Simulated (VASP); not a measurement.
```
CELL_PARAMETERS angstrom
      4.42726     0.00000     0.00000
      0.00000     4.42726     0.00000
      0.00000     0.00000     4.42726
ATOMIC_POSITIONS crystal
  Co 0.85509 0.64491 0.35509
  Co 0.35509 0.85509 0.64491
  Co 0.14491 0.14491 0.14491
  Co 0.64491 0.35509 0.85509
  Si 0.15678 0.34322 0.65678
  Si 0.65678 0.15678 0.34322
  Si 0.84322 0.84322 0.84322
  Si 0.34322 0.65678 0.15678
```

The numbers are results of PBE GGA, VASP's PBE PAW potentials (set 64) (plane waves; VASP 6.6.1), not measurements. Numerical set-up: 480 eV cut-off, 10×10×10 Γ-centred mesh, first-order Methfessel-Paxton smearing of 0.10 eV, potentials Co Si.

Each row applies one change to this cell, which was relaxed at other settings and keeps the small stress of the first row; at a fixed cut-off the stress holds a Pulay part, so it need not integrate to ΔE exactly. Stress is in GPa, positive when the cell is compressed.

| change | ΔE (meV/atom) | σxx | σyy | σzz | largest shear component, with its sign (GPa) | largest force (eV/Å) |
|---|---|---|---|---|---|---|
| none | 0.0 | 0.39 | 0.39 | 0.39 | 0.00 | 0.016 |
| biaxial strain of +0.5 % in the xy plane with the ions relaxed | 0.6 | -2.15 | -2.15 | -1.07 | 0.00 | 0.005 |
| biaxial strain of -0.5 % in the xy plane with the ions relaxed | 1.2 | 3.03 | 3.03 | 1.87 | 0.00 | 0.002 |
| biaxial strain of +1.0 % in the xy plane with the ions relaxed | 2.8 | -4.49 | -4.49 | -2.43 | 0.00 | 0.002 |
| biaxial strain of -1.0 % in the xy plane with the ions relaxed | 4.2 | 5.86 | 5.87 | 3.45 | 0.00 | 0.004 |
| biaxial strain of +1.5 % in the xy plane with the ions relaxed | 6.6 | -6.69 | -6.67 | -3.71 | 0.00 | 0.002 |
| biaxial strain of -1.5 % in the xy plane with the ions relaxed | 9.1 | 8.87 | 8.89 | 5.10 | 0.00 | 0.002 |
| biaxial strain of +2.0 % in the xy plane with the ions relaxed | 11.9 | -8.74 | -8.72 | -4.94 | 0.00 | 0.003 |
| biaxial strain of -2.0 % in the xy plane with the ions relaxed | 16.1 | 12.05 | 12.09 | 6.83 | 0.00 | 0.003 |
| biaxial strain of +2.5 % in the xy plane with the ions relaxed | 18.6 | -10.65 | -10.62 | -6.10 | 0.00 | 0.003 |
| biaxial strain of -2.5 % in the xy plane with the ions relaxed | 25.2 | 15.42 | 15.49 | 8.65 | 0.00 | 0.004 |
| biaxial strain of +3.0 % in the xy plane with the ions relaxed | 26.6 | -12.43 | -12.39 | -7.20 | 0.00 | 0.005 |
| biaxial strain of -3.0 % in the xy plane with the ions relaxed | 36.6 | 18.96 | 19.06 | 10.53 | 0.00 | 0.004 |

Failed runs are left out, and for metals the shear rows, which the mesh's noise covers.

The compound is CoSi in the B20 structure. The run is not spin-polarised, so no magnetic state was tried.
